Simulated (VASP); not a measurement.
# LuBi (P-6m2) in VASP: further runs

Runs on LuBi. Level: PBEsol. Tasks: single point.

Everything below comes from runs of VASP 6.6.1. Logs are shortened: lines on timing, memory, paths and dates and some standing lists are left out, and cuts for length are marked.

## 1. The crystal as given

The structure is hexagonal, space group P-6m2 (No. 187). Conventional cell: a = 4.236 Å, b = 4.236 Å, c = 3.840 Å, α = 90.00°, β = 90.00°, γ = 120.00°. Lu (site symmetry -6m2) is surrounded by 6 Bi at 3.11 Å. Bi (site symmetry -6m2) has 6 Lu at 3.11 Å as nearest neighbours.

The cell comes from a database or a generator and needn't be the stable form of this composition.

## 2. Single point, PBEsol

Contents of INCAR:

```
PREC = Accurate
ENCUT = 520
EDIFF = 1E-6
ISMEAR = 0
SIGMA = 0.05
LREAL = F
LASPH = T
NELM = 100
ALGO = Normal
ISIF = 2
LWAVE = F
LCHARG = F
GGA = PS
NBANDS = 27
```

Contents of KPOINTS:

```
Automatic mesh
0
Gamma
  10 10 8
```

Contents of POSCAR:

```
LuBi
1.0
    4.2357145056      0.0000000000      0.0000000000
   -2.1178572528      3.6682363650      0.0000000000
    0.0000000000      0.0000000000      3.8404574012
Lu Bi
1 1
Direct
    0.0000000000      0.0000000000      0.0000000000
    0.6666666667      0.3333333333      0.5000000000
```

Potentials or basis: VASP PAW PBE potentials, release 64 (Lu, Bi_d).

Run with:

```console
> cat potpaw_PBE.64/Lu/POTCAR potpaw_PBE.64/Bi_d/POTCAR > POTCAR
> mpirun -np 1 vasp_std > vasp.out
```

OUTCAR:

```text
PREC = Accurate
   ENCUT = 520
   EDIFF = 1E-6
   ISMEAR = 0
   LREAL = F
   LASPH = T
   NELM = 100
   ISIF = 2
   GGA = PS

 ion  position               nearest neighbor table
   1  0.000  0.000  0.000-   2 3.11   2 3.11   2 3.11   2 3.11   2 3.11   2 3.11
   2  0.667  0.333  0.500-   1 3.11   1 3.11   1 3.11   1 3.11   1 3.11   1 3.11

  LATTYP: Found a hexagonal cell.
 ALAT       =     4.2357145056
 C/A-ratio  =     0.9066846682

  Lattice vectors:

 A1 = (   4.2357145056,   0.0000000000,   0.0000000000)
 A2 = (  -2.1178572528,   3.6682363650,   0.0000000000)
 A3 = (   0.0000000000,   0.0000000000,   3.8404574012)

Analysis of symmetry for initial positions (statically):
=====================================================================
 Subroutine PRICEL returns:
 Original cell was already a primitive cell.

 Routine SETGRP: Setting up the symmetry group for a
 hexagonal supercell.

 Subroutine GETGRP returns: Found 12 space group operations
 (whereof 12 operations were pure point group operations)
 out of a pool of 24 trial point group operations.

The static configuration has the point symmetry D_3h.

Analysis of symmetry for dynamics (positions and initial velocities):
=====================================================================
 Subroutine PRICEL returns:
 Original cell was already a primitive cell.

 Routine SETGRP: Setting up the symmetry group for a
 hexagonal supercell.

 Subroutine GETGRP returns: Found 12 space group operations
 (whereof 12 operations were pure point group operations)
 out of a pool of 24 trial point group operations.

The dynamic configuration has the point symmetry D_3h.

 Subroutine INISYM returns: Found 12 space group operations
 (whereof 12 operations are pure point group operations),
 and found     1 'primitive' translations

----------------------------------------------------------------------------------------

                                     Primitive cell

  volume of cell :      59.6715

  direct lattice vectors                    reciprocal lattice vectors
     4.235714506  0.000000000  0.000000000     0.236087677  0.136305284  0.000000000
    -2.117857253  3.668236365  0.000000000     0.000000000  0.272610568  0.000000000
     0.000000000  0.000000000  3.840457401     0.000000000  0.000000000  0.260385651

  length of vectors
     4.235714506  4.235714506  3.840457401     0.272610568  0.272610568  0.260385651

  position of ions in fractional coordinates (direct lattice)
     0.000000000  0.000000000  0.000000000
     0.666666667  0.333333333  0.500000000

  ion indices of the primitive-cell ions
   primitive index   ion index
                 1           1
                 2           2

----------------------------------------------------------------------------------------

 KPOINTS: Automatic mesh

Automatic generation of k-mesh.
 Grid dimensions read from file:
 generate k-points for:   10   10    8

 Generating k-lattice:

  Cartesian coordinates                     Fractional coordinates (reciprocal lattice)
     0.023608768  0.013630528  0.000000000     0.100000000  0.000000000  0.000000000
     0.000000000  0.027261057  0.000000000     0.000000000  0.100000000  0.000000000
     0.000000000  0.000000000  0.032548206     0.000000000  0.000000000  0.125000000

  Length of vectors
     0.027261057  0.027261057  0.032548206

  Shift w.r.t. Gamma in fractional coordinates (k-lattice)
     0.000000000  0.000000000  0.000000000

 Subroutine IBZKPT returns following result:
 ===========================================

 Found     70 irreducible k-points:

 Following reciprocal coordinates:
            Coordinates               Weight
  0.000000  0.000000  0.000000      1.000000
  0.100000  0.000000  0.000000      6.000000
  0.200000  0.000000  0.000000      6.000000
  0.300000  0.000000  0.000000      6.000000
  0.400000  0.000000  0.000000      6.000000
  0.500000  0.000000  0.000000      3.000000
[... 16 lines left out ...]
  0.300000  0.100000  0.125000     24.000000
  0.400000  0.100000  0.125000     24.000000
 [... further k-points ...]
   k-points           NKPTS =     70   k-points in BZ     NKDIM =     70   number of bands    NBANDS=     27
   number of dos      NEDOS =    301   number of ions     NIONS =      2
   total plane-waves  NPLWV =  30720
   dimension x,y,z NGX =    32 NGY =   32 NGZ =   30
   dimension x,y,z NGXF=    64 NGYF=   64 NGZF=   60
   ions per type =               1   1
   NGX,Y,Z   is equivalent  to a cutoff of  12.56, 12.56, 12.99 a.u.
   NGXF,Y,Z  is equivalent  to a cutoff of  25.12, 25.12, 25.97 a.u.
 SYSTEM =  unknown system
   PREC   = accura    normal or accurate (medium, high low for compatibility)
   ISTART =      0    job   : 0-new  1-cont  2-samecut
   ICHARG =      2    charge: 1-file 2-atom 10-const
   ISPIN  =      1    spin polarized calculation?
   LNONCOLLINEAR =      F non collinear calculations
   LSORBIT =      F    spin-orbit coupling
   LASPH  =      T    aspherical Exc in radial PAW
   ENCUT  =  520.0 eV  38.22 Ry    6.18 a.u.   7.88  7.88  7.14*2*pi/ulx,y,z
   NELM   =    100;   NELMIN=  2; NELMDL= -5     # of ELM steps
   EDIFF  = 0.1E-05   stopping-criterion for ELM
   LREAL  =      F    real-space projection
   EDIFFG = 0.1E-04   stopping-criterion for IOM
   NSW    =      0    number of steps for IOM
   IBRION =     -1    ionic relax: 0-MD 1-quasi-New 2-CG
   NFREE  =      0    steps in history (QN), initial steepest desc. (CG)
   ISIF   =      2    stress and relaxation
   ISYM   =      2    0-nonsym 1-usesym 2-fastsym
   POTIM  = 0.5000    time-step for ionic-motion
   TEBEG  =    0.0;   TEEND  =   0.0 temperature during run
   PSTRESS=    0.0 pullay stress
   NELECT =      40.0000    total number of electrons
   NUPDOWN=      -1.0000    fix difference up-down
   EMIN   =  10.00;   EMAX   =-10.00  energy-range for DOS
   EFERMI =   0.00;   METHOD = LEGACY
   ISMEAR =     0;   SIGMA  =   0.05  broadening in eV -4-tet -1-fermi 0-gaus
   EFERMI_NEDOS =   21; number of points for ismear=-14 and -15
   IALGO  =     38    algorithm
   IMIX   =      4    mixing-type and parameters
     AMIX     =   0.40;   BMIX     =  1.00
     AMIX_MAG =   1.60;   BMIX_MAG =  1.00
  volume/ion in A,a.u.               =      29.84       201.34
  Fermi-wavevector in a.u.,A,eV,Ry     =   1.432757  2.707518 27.929936  2.052792
  Thomas-Fermi vector in A             =   2.552350
   LORBIT       =      0    0 simple, 1 ext, 2 COOP (PROOUT), +10 PAW based schemes
   GGA     = PS    functional components
   LHFCALC =     F    Hartree Fock is set to
   AEXX    =    0.0000 exact exchange contribution
   IVDW    =     0    specifies the selected vdW correction
   LEPSILON=     F    determine dielectric tensor
   LRPA    =     F    only Hartree local field effects (RPA)
 non-spin polarized calculation
 Gauss-broadening in eV      SIGMA  =   0.05
  energy-cutoff  :      520.00
  volume of cell :       59.67
 maximum number of plane-waves:      1628
 NGX is ok and might be reduce to    32
   NGX = 15   NGY = 15   NGZ = 15

 number of electron      40.0000020 magnetization

 Free energy of the ion-electron system (eV)
  ---------------------------------------------------
  ext. energy  EPLUGINS =         0.00000000
  ---------------------------------------------------
  free energy    TOTEN  =       -10.31464509 eV

  energy without entropy =      -10.31375012  energy(sigma->0) =      -10.31419760

 E-fermi :   5.0651     XC(G=0): -10.4762

 val. band max:        5.0496791094   @ k =   0.3000   0.0000   0.0000
 cond. band min:       5.0867382921   @ k =   0.5000   0.0000   0.5000
 fundamental gap:      0.0370591827
 Fermi energy:         5.0651151430

 k-point     1 :       0.0000    0.0000    0.0000
  band No.  band energies     occupation
      1     -51.7319      2.00000
      2     -22.4368      2.00000
      3     -22.4368      2.00000
      4     -22.2642      2.00000
      5     -16.9574      2.00000
      6     -16.9360      2.00000
[... 19 lines left out ...]
     26       9.4191      0.00000
     27      11.5392      0.00000

 k-point     2 :       0.1000    0.0000    0.0000
  band No.  band energies     occupation
      1     -51.7318      2.00000
      2     -22.4417      2.00000
      3     -22.4377      2.00000
      4     -22.2644      2.00000
      5     -16.9561      2.00000
      6     -16.9363      2.00000
[... 19 lines left out ...]
     26       9.2417      0.00000
     27      11.7545      0.00000

 k-point     3 :       0.2000    0.0000    0.0000
  band No.  band energies     occupation
      1     -51.7316      2.00000
      2     -22.4544      2.00000
      3     -22.4400      2.00000
      4     -22.2650      2.00000
      5     -16.9526      2.00000
      6     -16.9371      2.00000
[... 19 lines left out ...]
     26       9.2165      0.00000
     27      12.1571      0.00000

 k-point     4 :       0.3000    0.0000    0.0000
  band No.  band energies     occupation
      1     -51.7313      2.00000
      2     -22.4701      2.00000
      3     -22.4429      2.00000
      4     -22.2657      2.00000
      5     -16.9487      2.00000
      6     -16.9380      2.00000
[... 19 lines left out ...]
     26       9.9152      0.00000
     27      12.7478      0.00000

 k-point     5 :       0.4000    0.0000    0.0000
  band No.  band energies     occupation
      1     -51.7310      2.00000
      2     -22.4827      2.00000
      3     -22.4453      2.00000
      4     -22.2663      2.00000
      5     -16.9461      2.00000
      6     -16.9388      2.00000
[... 19 lines left out ...]
     26      10.4152      0.00000
     27      12.0468      0.00000

 k-point     6 :       0.5000    0.0000    0.0000
  band No.  band energies     occupation
      1     -51.7309      2.00000
      2     -22.4875      2.00000
      3     -22.4461      2.00000
      4     -22.2665      2.00000
      5     -16.9453      2.00000
      6     -16.9391      2.00000
[... 444 lines left out ...]
      1     -51.7313      2.00000
      2     -22.4487      2.00000
      3     -22.4388      2.00000
      4     -22.2799      2.00000
      5     -16.9434      2.00000
      6     -16.9380      2.00000
[... 19 lines left out ...]
     26      10.0061      0.00000
     27      11.9439      0.00000

 k-point    22 :       0.2000    0.1000    0.1250
  band No.  band energies     occupation
      1     -51.7310      2.00000
      2     -22.4617      2.00000
      3     -22.4424      2.00000
      4     -22.2800      2.00000
      5     -16.9400      2.00000
      6     -16.9385      2.00000
[... 19 lines left out ...]
     26      10.8921      0.00000
     27      12.0178      0.00000

 k-point    23 :       0.3000    0.1000    0.1250
  band No.  band energies     occupation
      1     -51.7308      2.00000
      2     -22.4746      2.00000
      3     -22.4462      2.00000
      4     -22.2802      2.00000
      5     -16.9394      2.00000
      6     -16.9365      2.00000
[... 19 lines left out ...]
     26      11.5981      0.00000
     27      12.0065      0.00000

 k-point    24 :       0.4000    0.1000    0.1250
  band No.  band energies     occupation
      1     -51.7306      2.00000
      2     -22.4826      2.00000
      3     -22.4485      2.00000
      4     -22.2802      2.00000
      5     -16.9397      2.00000
      6     -16.9350      2.00000
[... 19 lines left out ...]
     26      11.4051      0.00000
     27      12.3458      0.00000

 [... further k-points ...]
[... 5 lines left out ...]
  --------------------------------------------------------------------------------------
  -------------------------------------------------------------------------------------
  Total        0.0647182      0.0647182      0.1007427      0.0000000      0.0000000      0.0000000
  in kB        1.7376801      1.7376801      2.7049371      0.0000000      0.0000000      0.0000000
  external PRESSURE =       2.0600991 kB  Pullay stress =       0.0000000 kB

 VOLUME and BASIS-vectors are now :
 -----------------------------------------------------------------------------
  energy-cutoff  :      520.00
  volume of cell :       59.67
      direct lattice vectors                 reciprocal lattice vectors
     4.235714506  0.000000000  0.000000000     0.236087677  0.136305284  0.000000000
    -2.117857253  3.668236365  0.000000000     0.000000000  0.272610568  0.000000000
     0.000000000  0.000000000  3.840457401     0.000000000  0.000000000  0.260385651

 POSITION                                       TOTAL-FORCE (eV/Angst)
 -----------------------------------------------------------------------------------
      0.00000      0.00000      0.00000        -0.000000      0.000000      0.000000
      2.11786      1.22275      1.92023         0.000000      0.000000      0.000000
 -----------------------------------------------------------------------------------
    total drift:                               -0.000000      0.000000      0.000000

  FREE ENERGIE OF THE ION-ELECTRON SYSTEM (eV)
  ---------------------------------------------------
  free  energy   TOTEN  =       -10.3146450888 eV

  energy  without entropy=      -10.3137501190  energy(sigma->0) =      -10.31419760
```

Wall time 35 s (1 thread of Intel Xeon 6975P-C (Granite Rapids), shared host); peak memory 0.26 GiB.

Results:

* Free energy: -10.3146 eV
* Pressure: 0.2 GPa
* Band gap on the k mesh: none (metal or under the smearing width)

Caveat: the PAW data sets were made with another functional, which shifts forces and pressure a little; spin-orbit coupling is left out, which moves the levels of the heavy elements.

## 3. Single point, PBEsol

This run uses another cell than the first one, of 29.24 Å³/atom, 0.980 times its volume.

Contents of INCAR:

```
SYSTEM = LuBi
  PREC = Accurate
  ENCUT = 520
  EDIFF = 1E-6
  ISMEAR = 0
  SIGMA = 0.05
  LREAL = .FALSE.
  LASPH = .TRUE.
  NELM = 100
  ALGO = Normal
  ISIF = 2
  LWAVE = .FALSE.
  LCHARG = .FALSE.
  GGA = PS
  NBANDS = 27
```

Contents of KPOINTS:

```
Automatic mesh
0
G
  10 10 8
  0 0 0
```

Contents of POSCAR:

```
LuBi
1.0
    4.1999181719      0.0000000000      0.0000000000
   -2.0999590859      3.6372358307      0.0000000000
    0.0000000000      0.0000000000      3.8280775777
Lu Bi
1 1
Direct
    0.0000000000      0.0000000000      0.0000000000
    0.6666666667      0.3333333333      0.5000000000
```

Potentials or basis: VASP PAW PBE potentials, release 64 (Lu, Bi_d).

Run with:

```console
> cat potpaw_PBE.64/Lu/POTCAR potpaw_PBE.64/Bi_d/POTCAR > POTCAR
> mpirun -np 1 vasp_std > vasp.out
```

Wall time 35 s (1 thread of Intel Xeon 6975P-C (Granite Rapids), shared host); peak memory 0.26 GiB.

The run converged. Its results:

| Property | Result |
| --- | --- |
| Free energy | -10.3086 eV |
| Pressure | 1.4 GPa |
| Band gap on the k mesh | none (metal or under the smearing width) |

Levels at points of the mesh, in eV from the Fermi level:
| k point | band 17 | band 18 | band 19 | band 20 | band 21 | band 22 | band 23 | band 24 |
| --- | --- | --- | --- | --- | --- | --- | --- | --- |
| (0.00, 0.00, 0.00) | -5.37 | -1.02 | -1.02 | -0.24 | 0.79 | 1.59 | 3.22 | 3.22 |
| (0.50, 0.00, 0.00) | -5.35 | -4.73 | -0.58 | -0.30 | -0.21 | 3.05 | 3.12 | 3.48 |
| (0.00, 0.00, 0.50) | -5.36 | -5.24 | -0.04 | -0.04 | 1.54 | 1.54 | 3.84 | 3.84 |
| (0.50, 0.00, 0.50) | -5.36 | -3.66 | -2.92 | -1.54 | 0.04 | 3.10 | 3.46 | 3.60 |

Caveat: the PAW data sets were made with another functional, which shifts forces and pressure a little; spin-orbit coupling is left out, which moves the levels of the heavy elements.
